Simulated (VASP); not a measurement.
Method: PBEsol GGA, VASP's PBE PAW potentials (set 64) (plane waves; VASP).

VASP input:

**POSCAR**
```
CdS
1
    4.1180331185     0.0000000000     0.0000000000
   -2.0590165593     3.5663212001    -0.0000000000
    0.0000000000     0.0000000000     6.7137025343
Cd S
2 2
Direct
  0.6666670000   0.3333330000   0.9995199321
  0.3333330000   0.6666670000   0.4995199321
  0.6666670000   0.3333330000   0.3754800679
  0.3333330000   0.6666670000   0.8754800679
```

### INCAR
```
# general
SYSTEM  = CdS
PREC    = Accurate
ENCUT   = 400
LREAL   = .FALSE.   # projection in real space or not
LASPH   = .TRUE.   # aspherical one-centre terms

# electronic loop
EDIFF   = 1E-6   # SCF stop (eV)
NELM    = 100   # most electronic steps
ALGO    = Normal   # blocked Davidson
LMAXMIX = 4

# smearing
ISMEAR  = 0   # Gaussian
SIGMA   = 0.05

# functional
GGA     = PS   # PBEsol

# ions
IBRION  = 2
NSW     = 60   # most ionic steps
ISIF    = 3
EDIFFG  = -0.02

# output
LWAVE   = .FALSE.
LCHARG  = .FALSE.
```

### KPOINTS
```
Automatic mesh
0
Gamma
6 6 3
0 0 0
```

POTCAR, in this order: Cd S (PBE.64 set). Program: vasp_std.

Task: Estimate the energy per atom (σ→0), volume per atom, band gap (on the k-mesh).

Result: 
```
Quantity                          Result
------------------------  --------------
energy per atom (σ→0)     -3.406 eV/atom
band gap (on the k-mesh)         1.09 eV
volume per atom            24.75 Å³/atom
```

### OSZICAR
```
...
       N       E                     dE             d eps       ncg     rms          rms(c)
DAV:   1    -0.136306274863E+02   -0.59458E-02   -0.12905E-01   652   0.404E+00    0.586E-01
DAV:   2    -0.136253792996E+02    0.52482E-02   -0.14385E-02   664   0.160E+00    0.208E-01
DAV:   3    -0.136248387247E+02    0.54057E-03   -0.16845E-03   718   0.377E-01    0.178E-01
DAV:   4    -0.136247610692E+02    0.77655E-04   -0.97609E-05   640   0.879E-02    0.375E-02
DAV:   5    -0.136247421145E+02    0.18955E-04   -0.63047E-05   766   0.962E-02    0.120E-02
DAV:   6    -0.136247417563E+02    0.35823E-06   -0.63868E-06   658   0.251E-02
   2 F= -.13624742E+02 E0= -.13624742E+02  d E =-.597682E-04
```

The structure comes from a measured CdS entry (P6_3mc) of the Crystallography Open Database, whose conditions weren't checked. This run relaxes it. Symmetry was kept, so distortions that lower it aren't found. The start is the result of an earlier pass.
